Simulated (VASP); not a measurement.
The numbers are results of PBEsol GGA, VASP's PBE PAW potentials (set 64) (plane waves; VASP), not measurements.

VASP ran on this input.

KPOINTS:
```
Automatic mesh
0
gamma
 15 15 15
```

### POSCAR
```
Na
1
   -1.6544650777     1.6544650777     1.6544650777
    1.6544650777    -1.6544650777     1.6544650777
    1.6544650777     1.6544650777    -1.6544650777
Na
1
Direct
  0.0000000000   0.0000000000   0.0000000000
```

### INCAR
```
SYSTEM = Na
PREC = Accurate
ENCUT = 500
EDIFF = 1E-6
NELM = 100
ALGO = Normal
LREAL = .FALSE.
LASPH = .TRUE.
ISMEAR = 1
SIGMA = 0.1
GGA = PS
LWAVE = .FALSE.
LCHARG = .FALSE.
IBRION = 2
ISIF = 3
NSW = 40
EDIFFG = -0.02
PSTRESS = 300
```

POTCAR, in this order: Na_pv (PBE.64 set). Program: vasp_std.

The resulting files:

File OSZICAR:
```
       N       E                     dE             d eps       ncg     rms          rms(c)
DAV:   1     0.178249614332E+02    0.17825E+02   -0.42711E+03  1687   0.101E+03
DAV:   2    -0.536318384041E+00   -0.18361E+02   -0.18343E+02  1813   0.134E+02
DAV:   3    -0.758442107469E+00   -0.22212E+00   -0.22212E+00  2072   0.207E+01
DAV:   4    -0.759558245483E+00   -0.11161E-02   -0.11161E-02  2121   0.133E+00
DAV:   5    -0.759565881269E+00   -0.76358E-05   -0.76357E-05  2079   0.844E-02    0.516E-01
DAV:   6    -0.752180859420E+00    0.73850E-02   -0.56353E-03  1932   0.159E+00    0.297E-01
DAV:   7    -0.748320162386E+00    0.38607E-02   -0.49640E-03  2380   0.135E+00    0.531E-02
DAV:   8    -0.748193459610E+00    0.12670E-03   -0.33578E-04  1764   0.453E-01    0.298E-03
DAV:   9    -0.748193923388E+00   -0.46378E-06   -0.20175E-06  1638   0.246E-02
   1 F= 0.26437095E+01 E0= 0.26438432E+01  d E =0.264371E+01
       N       E                     dE             d eps       ncg     rms          rms(c)
DAV:   1    -0.146069291973E+01   -0.71250E+00   -0.32818E+01  1680   0.123E+02    0.774E+00
DAV:   2    -0.559598120204E+00    0.90109E+00   -0.13962E+00  1680   0.289E+01    0.378E+00
DAV:   3    -0.296680721035E+00    0.26292E+00   -0.39876E-01  1722   0.146E+01    0.598E-01
DAV:   4    -0.275755801928E+00    0.20925E-01   -0.81339E-03  1911   0.226E+00    0.338E-02
DAV:   5    -0.275312969806E+00    0.44283E-03   -0.12910E-03  1778   0.889E-01    0.116E-02
DAV:   6    -0.275308940214E+00    0.40296E-05   -0.93054E-06  1827   0.504E-02    0.267E-03
DAV:   7    -0.275308251659E+00    0.68856E-06   -0.27238E-06  1134   0.398E-02
   2 F= 0.25840349E+01 E0= 0.25841790E+01  d E =-.596746E-01
       N       E                     dE             d eps       ncg     rms          rms(c)
DAV:   1    -0.512773023805E+00   -0.23746E+00   -0.30228E+00  1680   0.439E+01    0.202E+00
DAV:   2    -0.448366593526E+00    0.64406E-01   -0.76323E-02  1694   0.661E+00    0.102E+00
DAV:   3    -0.427047806863E+00    0.21319E-01   -0.38436E-02  1771   0.443E+00    0.975E-02
DAV:   4    -0.425608460987E+00    0.14393E-02   -0.19100E-03  1764   0.111E+00    0.112E-02
DAV:   5    -0.425606930002E+00    0.15310E-05   -0.16613E-05  1904   0.813E-02    0.340E-03
DAV:   6    -0.425604254483E+00    0.26755E-05   -0.36580E-06  1750   0.492E-02    0.375E-04
DAV:   7    -0.425604263544E+00   -0.90611E-08   -0.26255E-08   868   0.337E-03
   3 F= 0.25734167E+01 E0= 0.25735602E+01  d E =-.702928E-01
```

### OUTCAR
```
------------------------ aborting loop because EDIFF is reached ----------------------------------------
  FORCE on cell =-STRESS in cart. coord.  units (eV):
  Direction    XX          YY          ZZ          XY          YZ          ZX
  --------------------------------------------------------------------------------------
  Total        2.9959615      2.9959615      2.9959615     -0.0000000      0.0000000     -0.0000000
  in kB      299.6939511    299.6939511    299.6939511     -0.0000000      0.0000000     -0.0000000
  external PRESSURE =      -0.3060489 kB  Pullay stress =     300.0000000 kB
  volume of cell :       16.02
      direct lattice vectors                 reciprocal lattice vectors
    -1.587948007  1.587948007  1.587948007     0.000000000  0.314871770  0.314871770
     1.587948007 -1.587948007  1.587948007     0.314871770  0.000000000  0.314871770
     1.587948007  1.587948007 -1.587948007     0.314871770  0.314871770  0.000000000
 POSITION                                       TOTAL-FORCE (eV/Angst)
 -----------------------------------------------------------------------------------
      0.00000     -0.00000      0.00000         0.000000      0.000000      0.000000
 -----------------------------------------------------------------------------------
    total drift:                               -0.000000      0.000000      0.000000
  FREE ENERGIE OF THE ION-ELECTRON SYSTEM (eV)
  ---------------------------------------------------
  free  energy   TOTEN  =        -0.4256042635 eV

  energy  without entropy=       -0.4251736431  energy(sigma->0) =       -0.42546072
  enthalpy is  TOTEN    =         2.5734166862 eV   P V=        2.9990209497

 reached required accuracy - stopping structural energy minimisation
```
(Selected blocks of OUTCAR.)

File CONTCAR:
```
Na
   1.00000000000000
    -1.5879480073208225    1.5879480073208225    1.5879480073208225
     1.5879480073208225   -1.5879480073208225    1.5879480073208225
     1.5879480073208225    1.5879480073208225   -1.5879480073208225
  Na
     1
Direct
     0.0000000000000000    0.0000000000000000    0.0000000000000000
```

**OUTCAR**
```
 val. band max:        4.2778337846   @ k =   0.4000   0.0667  -0.0000

 cond. band min:       4.3921438192   @ k =   0.2667   0.1333   0.1333


 Fermi energy:         4.2974284422

 k-point     1 :       0.0000    0.0000    0.0000
  band No.  band energies     occupation
      1     -20.6321      2.00000
      2     -20.6321      2.00000
      3     -20.6321      2.00000
      4      -1.3270      2.00000
      5      22.4137      0.00000
      6      22.4137      0.00000
      7      22.4137      0.00000

 k-point     2 :       0.0667    0.0000    0.0000
  band No.  band energies     occupation
      1     -20.6555      2.00000
      2     -20.6383      2.00000
      3     -20.6324      2.00000
      4      -1.1797      2.00000
      5      20.8849      0.00000
      6      21.5257      0.00000
      7      22.3348      0.00000

 k-point     3 :       0.1333    0.0000    0.0000
  band No.  band energies     occupation
      1     -20.7207      2.00000
      2     -20.6556      2.00000
      3     -20.6333      2.00000
      4      -0.7441      2.00000
      5      18.1572      0.00000
      6      20.1457      0.00000
      7      22.1335      0.00000

 k-point     4 :       0.2000    0.0000    0.0000
  band No.  band energies     occupation
      1     -20.8147      2.00000
      2     -20.6811      2.00000
      3     -20.6345      2.00000
      4      -0.0375      2.00000
      5      15.5131      0.00000
      6      18.8994      0.00000
      7      21.2925      0.00000

 k-point     5 :       0.2667    0.0000    0.0000
  band No.  band energies     occupation
      1     -20.9197      2.00000
      2     -20.7103      2.00000
      3     -20.6360      2.00000
      4       0.9159      2.00000
      5      13.0578      0.00000
      6      17.8784      0.00000
      7      20.5848      0.00000

 k-point     6 :       0.3333    0.0000    0.0000
  band No.  band energies     occupation
      1     -21.0173      2.00000
...
```

Energy and stress use the plane-wave basis of the starting cell.

The system is Na in the bcc structure, a metal: the "val. band max" and "cond. band min" in OUTCAR are only the levels nearest the Fermi energy on this k-mesh, not the edges of a gap. This run relaxes it under an external pressure of 30 GPa. Symmetry was kept, so distortions that lower it aren't found.
